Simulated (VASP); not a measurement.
A convergence study with VASP on MoSi$_{2}$ (MoSi2 type): one setting is varied, all else stays as given below, so the limit is that of these other settings. The cell's lengths are 1 % over those of the tabulated start and one atom is moved, so it is off equilibrium.

```
CELL_PARAMETERS angstrom
     -1.62105     1.62105     3.96425
      1.62105    -1.62105     3.96425
      1.62105     1.62105    -3.96425
ATOMIC_POSITIONS crystal
  Si 0.66500 0.66500 0.00000
  Si 0.33500 0.33500 0.00000
  Mo 0.00000 0.01869 0.01869
```

All values below come from PBE GGA, VASP's PBE PAW potentials (set 64) (plane waves; VASP). The tightest run used: 700 eV cut-off, 15×15×15 Γ-centred mesh, first-order Methfessel-Paxton smearing of 0.10 eV, potentials Si Mo_sv.

Q: The settings run are ENCUT = 150; ENCUT = 200; ENCUT = 250; ENCUT = 300; ENCUT = 350; ENCUT = 400; ENCUT = 450; ENCUT = 500; ENCUT = 550; ENCUT = 600; ENCUT = 650; ENCUT = 700. From which on does the stress (every component) stay within 0.5 GPa of the tightest run?

A: From ENCUT = 400 on: it is off by 0.40 there and by no more than 0.5 in any finer run, while ENCUT = 350 is off by 0.67.
```csv
setting,E (eV/atom),pressure (GPa),largest force (eV/Å),plane waves,difference judged (GPa)
ENCUT = 150,-6.6309,-200.37,0.477,185,196.94
ENCUT = 200,-7.6358,-32.87,0.482,279,29.05
ENCUT = 250,-7.7297,-6.05,0.515,382,2.01
ENCUT = 300,-7.7393,-4.38,0.512,511,0.33
ENCUT = 350,-7.7423,-4.74,0.511,631,0.67
ENCUT = 400,-7.7437,-4.47,0.509,779,0.40
ENCUT = 450,-7.7444,-4.16,0.508,930,0.09
ENCUT = 500,-7.7446,-4.08,0.508,1079,0.01
ENCUT = 550,-7.7445,-4.11,0.508,1235,0.04
ENCUT = 600,-7.7446,-4.12,0.508,1424,0.05
ENCUT = 650,-7.7447,-4.10,0.508,1621,0.03
ENCUT = 700,-7.7447,-4.07,0.508,1782,0.00
```

Left out are rungs that failed or repeat a setting and relaxations that didn't move; long series are thinned to 24 rows.

The compound is MoSi2 in the MoSi2 type structure. The cell was not relaxed at this level, it is distorted from the ideal structure.
